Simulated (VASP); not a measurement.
# KRuO2 (P6/mmm) in VASP: notebook

One crystal, KRuO2, is run at these levels: PBE; tasks: relaxation of cell and atoms.

All numbers are computed with VASP 6.6.1; they aren't measurements. Logs are shortened: lines on timing, memory, paths and dates and some standing lists are left out, and cuts for length are marked.

### Step 1. The structure

It takes space group P6/mmm (No. 191, hexagonal). The conventional cell has a = 3.989 Å, b = 3.989 Å, c = 5.496 Å, α = 90.00°, β = 90.00°, γ = 120.00°. K (site symmetry 6/mmm) has 2 Ru at 2.75 Å as nearest neighbours. Ru (site symmetry 6/mmm) has 6 O at 2.30 Å as nearest neighbours. Around O (site symmetry -6m2) lie 3 O at 2.30 Å and 3 Ru at 2.30 Å.

The cell was built by a generator and needn't be a form met in nature.

### Step 2. Relaxation of cell and atoms, PBE

INCAR

```
SYSTEM = KRuO2
PREC = Normal ; ENCUT = 520
EDIFF = 1E-4 ; ISMEAR = 0
SIGMA = 0.15 ; LREAL = .False.
LASPH = .True. ; NELM = 60
ALGO = Fast ; ISIF = 3
LWAVE = .False. ; LCHARG = .False.
GGA = PE ; IBRION = 2
NSW = 24 ; EDIFFG = -0.08
```

KPOINTS

```
Automatic mesh
0
Gamma
  5 5 3
  0 0 0
```

POSCAR

```
KRuO2
1.0
    3.9888021600      0.0000000000      0.0000000000
   -1.9944010800      3.4544040000      0.0000000000
    0.0000000000      0.0000000000      5.4963558100
K Ru O
1 1 2
Direct
    0.0000000000      0.0000000000      0.0000000000
    0.0000000000      0.0000000000      0.5000000000
    0.3333333300      0.6666666700      0.5000000000
    0.6666666700      0.3333333300      0.5000000000
```

Potentials or basis: VASP PAW PBE potentials, release 64 (K_sv, Ru_pv, O).

Command:

```sh
$ cat potpaw_PBE.64/K_sv/POTCAR potpaw_PBE.64/Ru_pv/POTCAR potpaw_PBE.64/O/POTCAR > POTCAR
$ mpirun -np 1 vasp_std > vasp.out
```

OUTCAR:

```text
SYSTEM = KRuO2
   PREC = Normal
   ENCUT = 520
   EDIFF = 1E-4
   ISMEAR = 0
   LREAL = .False.
   LASPH = .True.
   NELM = 60
   ISIF = 3
   GGA = PE
   IBRION = 2
   NSW = 24
   EDIFFG = -0.08

 ion  position               nearest neighbor table
   1  0.000  0.000  0.000-   2 2.75   2 2.75
   2  0.000  0.000  0.500-   3 2.30   4 2.30   3 2.30   4 2.30   4 2.30   3 2.30   1 2.75   1 2.75

   3  0.333  0.667  0.500-   2 2.30   2 2.30   2 2.30
   4  0.667  0.333  0.500-   2 2.30   2 2.30   2 2.30

  LATTYP: Found a hexagonal cell.
 ALAT       =     3.9888021600
 C/A-ratio  =     1.3779464585

  Lattice vectors:

 A1 = (   3.9888021600,   0.0000000000,   0.0000000000)
 A2 = (  -1.9944010800,   3.4544040000,   0.0000000000)
 A3 = (   0.0000000000,   0.0000000000,   5.4963558100)

Analysis of symmetry for initial positions (statically):
=====================================================================
 Subroutine PRICEL returns:
 Original cell was already a primitive cell.

 Routine SETGRP: Setting up the symmetry group for a
 hexagonal supercell.

 Subroutine GETGRP returns: Found 24 space group operations
 (whereof 24 operations were pure point group operations)
 out of a pool of 24 trial point group operations.

The static configuration has the point symmetry D_6h.

Analysis of symmetry for dynamics (positions and initial velocities):
=====================================================================
 Subroutine PRICEL returns:
 Original cell was already a primitive cell.

 Routine SETGRP: Setting up the symmetry group for a
 hexagonal supercell.

 Subroutine GETGRP returns: Found 24 space group operations
 (whereof 24 operations were pure point group operations)
 out of a pool of 24 trial point group operations.

The dynamic configuration has the point symmetry D_6h.

 Subroutine INISYM returns: Found 24 space group operations
 (whereof 24 operations are pure point group operations),
 and found     1 'primitive' translations

----------------------------------------------------------------------------------------

                                     Primitive cell

  volume of cell :      75.7339

  direct lattice vectors                    reciprocal lattice vectors
     3.988802160  0.000000000  0.000000000     0.250701830  0.144742769  0.000000000
    -1.994401080  3.454404000  0.000000000     0.000000000  0.289485538  0.000000000
     0.000000000  0.000000000  5.496355810     0.000000000  0.000000000  0.181938731

  length of vectors
     3.988802160  3.988802159  5.496355810     0.289485538  0.289485538  0.181938731

  position of ions in fractional coordinates (direct lattice)
     0.000000000  0.000000000  0.000000000
     0.000000000  0.000000000  0.500000000
     0.333333330  0.666666670  0.500000000
     0.666666670  0.333333330  0.500000000

  ion indices of the primitive-cell ions
   primitive index   ion index
                 1           1
                 2           2
                 3           3
                 4           4

----------------------------------------------------------------------------------------

 KPOINTS: Automatic mesh

Automatic generation of k-mesh.
 Grid dimensions read from file:
 generate k-points for:    5    5    3

 Generating k-lattice:

  Cartesian coordinates                     Fractional coordinates (reciprocal lattice)
     0.050140366  0.028948554  0.000000000     0.200000000 -0.000000000  0.000000000
     0.000000000  0.057897108  0.000000000     0.000000000  0.200000000  0.000000000
     0.000000000  0.000000000  0.060646244     0.000000000  0.000000000  0.333333333

  Length of vectors
     0.057897108  0.057897108  0.060646244

  Shift w.r.t. Gamma in fractional coordinates (k-lattice)
     0.000000000  0.000000000  0.000000000

 Subroutine IBZKPT returns following result:
 ===========================================

 Found     10 irreducible k-points:

 Following reciprocal coordinates:
            Coordinates               Weight
  0.000000  0.000000  0.000000      1.000000
  0.200000 -0.000000  0.000000      6.000000
  0.400000 -0.000000  0.000000      6.000000
  0.200000  0.200000  0.000000      6.000000
  0.400000  0.200000  0.000000      6.000000
  0.000000  0.000000  0.333333      2.000000
  0.200000 -0.000000  0.333333     12.000000
  0.400000 -0.000000  0.333333     12.000000
  0.200000  0.200000  0.333333     12.000000
  0.400000  0.200000  0.333333     12.000000
   k-points           NKPTS =     10   k-points in BZ     NKDIM =     10   number of bands    NBANDS=     21
   number of dos      NEDOS =    301   number of ions     NIONS =      4
   total plane-waves  NPLWV =  18432
   dimension x,y,z NGX =    24 NGY =   24 NGZ =   32
   dimension x,y,z NGXF=    48 NGYF=   48 NGZF=   64
   ions per type =               1   1   2
   NGX,Y,Z   is equivalent  to a cutoff of  10.00, 10.00,  9.68 a.u.
   NGXF,Y,Z  is equivalent  to a cutoff of  20.01, 20.01, 19.36 a.u.
 SYSTEM =  KRuO2
   PREC   = normal    normal or accurate (medium, high low for compatibility)
   ISTART =      0    job   : 0-new  1-cont  2-samecut
   ICHARG =      2    charge: 1-file 2-atom 10-const
   ISPIN  =      1    spin polarized calculation?
   LNONCOLLINEAR =      F non collinear calculations
   LSORBIT =      F    spin-orbit coupling
   LASPH  =      T    aspherical Exc in radial PAW
   ENCUT  =  520.0 eV  38.22 Ry    6.18 a.u.   7.42  7.42 10.22*2*pi/ulx,y,z
   NELM   =     60;   NELMIN=  2; NELMDL= -5     # of ELM steps
   EDIFF  = 0.1E-03   stopping-criterion for ELM
   LREAL  =      F    real-space projection
   EDIFFG = -.8E-01   stopping-criterion for IOM
   NSW    =     24    number of steps for IOM
   IBRION =      2    ionic relax: 0-MD 1-quasi-New 2-CG
   NFREE  =      1    steps in history (QN), initial steepest desc. (CG)
   ISIF   =      3    stress and relaxation
   ISYM   =      2    0-nonsym 1-usesym 2-fastsym
   POTIM  = 0.5000    time-step for ionic-motion
   TEBEG  =    0.0;   TEEND  =   0.0 temperature during run
   PSTRESS=    0.0 pullay stress
   NELECT =      35.0000    total number of electrons
   NUPDOWN=      -1.0000    fix difference up-down
   EMIN   =  10.00;   EMAX   =-10.00  energy-range for DOS
   EFERMI =   0.00;   METHOD = LEGACY
   ISMEAR =     0;   SIGMA  =   0.15  broadening in eV -4-tet -1-fermi 0-gaus
   EFERMI_NEDOS =   21; number of points for ismear=-14 and -15
   IALGO  =     68    algorithm
   IMIX   =      4    mixing-type and parameters
     AMIX     =   0.40;   BMIX     =  1.00
     AMIX_MAG =   1.60;   BMIX_MAG =  1.00
  volume/ion in A,a.u.               =      18.93       127.77
  Fermi-wavevector in a.u.,A,eV,Ry     =   1.265709  2.391844 21.796811  1.602020
  Thomas-Fermi vector in A             =   2.398948
   LORBIT       =      0    0 simple, 1 ext, 2 COOP (PROOUT), +10 PAW based schemes
   GGA     = PE    functional components
   LHFCALC =     F    Hartree Fock is set to
   AEXX    =    0.0000 exact exchange contribution
   IVDW    =     0    specifies the selected vdW correction
   LEPSILON=     F    determine dielectric tensor
   LRPA    =     F    only Hartree local field effects (RPA)
 conjugate gradient relaxation of ions
 non-spin polarized calculation
 RMM-DIIS sequential band-by-band and
 Gauss-broadening in eV      SIGMA  =   0.15
  energy-cutoff  :      520.00
  volume of cell :       75.73
 maximum number of plane-waves:      2079
   NGX = 15   NGY = 15   NGZ = 21

--------------------------------------- Ionic step        1  -------------------------------------------

 number of electron      35.0000025 magnetization

 Free energy of the ion-electron system (eV)
  ---------------------------------------------------
  ext. energy  EPLUGINS =         0.00000000
  ---------------------------------------------------
  free energy    TOTEN  =       -19.99962353 eV

  energy without entropy =      -19.96775846  energy(sigma->0) =      -19.98369100

------------------------ aborting loop because EDIFF is reached ----------------------------------------

  FORCE on cell =-STRESS in cart. coord.  units (eV):
  Direction    XX          YY          ZZ          XY          YZ          ZX
  --------------------------------------------------------------------------------------
  -------------------------------------------------------------------------------------
  Total       -9.9342179     -9.9342179      3.9958455      0.0000000      0.0000000      0.0000000
  in kB     -210.1618107   -210.1618106     84.5334904      0.0000000      0.0000000      0.0000000
  external PRESSURE =    -111.9300436 kB  Pullay stress =       0.0000000 kB

 VOLUME and BASIS-vectors are now :
 -----------------------------------------------------------------------------
  energy-cutoff  :      520.00
  volume of cell :       75.73
      direct lattice vectors                 reciprocal lattice vectors
     3.988802160  0.000000000  0.000000000     0.250701830  0.144742769  0.000000000
    -1.994401080  3.454404000  0.000000000     0.000000000  0.289485538  0.000000000
     0.000000000  0.000000000  5.496355810     0.000000000  0.000000000  0.181938731
[... 609 lines left out ...]
 POSITION                                       TOTAL-FORCE (eV/Angst)
 -----------------------------------------------------------------------------------
     -1.82689      3.16426      0.00000        -0.000000     -0.000000      0.000000
      0.00000      0.00000      2.91793         0.000000     -0.000000      0.000000
     -0.00000      2.10951      2.91793        -0.000000      0.000000      0.000000
      1.82689      1.05475      2.91793         0.000000      0.000000      0.000000
 -----------------------------------------------------------------------------------
    total drift:                                0.000000      0.000000      0.000000

  FREE ENERGIE OF THE ION-ELECTRON SYSTEM (eV)
  ---------------------------------------------------
  free  energy   TOTEN  =       -21.1112045335 eV

  energy  without entropy=      -21.0705767537  energy(sigma->0) =      -21.09089064

--------------------------------------- Ionic step        5  -------------------------------------------

 number of electron      34.9999938 magnetization

 Free energy of the ion-electron system (eV)
  ---------------------------------------------------
  ext. energy  EPLUGINS =         0.00000000
  ---------------------------------------------------
  free energy    TOTEN  =       -21.11662377 eV

  energy without entropy =      -21.07491227  energy(sigma->0) =      -21.09576802

 E-fermi :   4.2582     XC(G=0):  -9.4662

 val. band max:        3.8808123921   @ k =   0.4000   0.2000   0.3333
 cond. band min:       4.2629086018   @ k =   0.2000   0.2000   0.3333
 fundamental gap:      0.3820962097
 Fermi energy:         4.2581912455

 k-point     1 :       0.0000    0.0000    0.0000
  band No.  band energies     occupation
      1     -39.0439      2.00000
      2     -39.0439      2.00000
      3     -38.1403      2.00000
      4     -28.0455      2.00000
      5     -16.1197      2.00000
      6     -11.9929      2.00000
[... 13 lines left out ...]
     20       7.4910      0.00000
[... 237 lines left out ...]
 POSITION                                       TOTAL-FORCE (eV/Angst)
 -----------------------------------------------------------------------------------
      3.65918      0.00000      0.00000         0.000000      0.000000      0.000000
      0.00000      0.00000      2.96692        -0.000000      0.000000      0.000000
     -0.00000      2.11263      2.96692         0.000000      0.000000     -0.000000
      1.82959      1.05632      2.96692        -0.000000     -0.000000      0.000000
 -----------------------------------------------------------------------------------
    total drift:                                0.000000      0.000000      0.000000

  FREE ENERGIE OF THE ION-ELECTRON SYSTEM (eV)
  ---------------------------------------------------
  free  energy   TOTEN  =       -21.1166237734 eV

  energy  without entropy=      -21.0749122725  energy(sigma->0) =      -21.09576802

 reached required accuracy - stopping structural energy minimisation
```

Run time: 41 s. Hardware: 1 thread of Intel Xeon Platinum 8488C (Sapphire Rapids), shared host; peak memory 0.16 GiB.

Results:

| Quantity | Value |
| --- | --- |
| Free energy | -21.1166 eV |
| Relaxed volume | 17.20 Å³/atom |
| Relaxed cell | a = 3.659 Å, b = 3.659 Å, c = 5.934 Å, α = 90.00°, β = 90.00°, γ = 120.00° |
| Space group after relaxing (to 0.05 Å) | P6/mmm (No. 191) |
| Energy gained by relaxing | 279.3 meV/atom |
| Ionic steps | 5 |
| Pressure after relaxing | -0.4 GPa |
| Band gap on the k mesh | none (metal or under the smearing width) |

Step by step:
| step | energy change (eV) | largest force (eV/Å) | pressure (GPa) | volume (Å³) |
| --- | --- | --- | --- | --- |
| 1 | 0.0000 | 0.0000 | -11.19 | 75.73 |
| 2 | -0.8308 | 0.0000 | 13.57 | 61.50 |
| 3 | -1.0726 | 0.0000 | 2.47 | 65.45 |
| 4 | -1.1116 | 0.0000 | 0.76 | 67.47 |
| 5 | -1.1170 | 0.0000 | -0.36 | 68.81 |

Final structure:
```
K Ru O
1.0
     3.65918    0.00000    0.00000
    -1.82959    3.16895    0.00000
     0.00000    0.00000    5.93383
K Ru O
1 1 2
Direct
  0.00000 0.00000 0.00000
  0.00000 0.00000 0.50000
  0.33333 0.66667 0.50000
  0.66667 0.33333 0.50000
```

Levels at points of the mesh, in eV from the Fermi level:
| k point | band 14 | band 15 | band 16 | band 17 | band 18 | band 19 | band 20 | band 21 |
| --- | --- | --- | --- | --- | --- | --- | --- | --- |
| (0.00, 0.00, 0.00) | -1.53 | -1.48 | -1.48 | -1.19 | -1.19 | 0.12 | 3.23 | 3.23 |

Caveat: the k mesh is coarse (spacing up to 0.38 Å⁻¹), so the values aren't converged; an odd number of electrons without spin polarisation forces a metal; a magnetic or distorted state may lie lower; the relaxation stopped at a loose force limit of 0.08 eV/Å, so its end isn't a converged minimum.

(Part 1 of 2 ends here.)
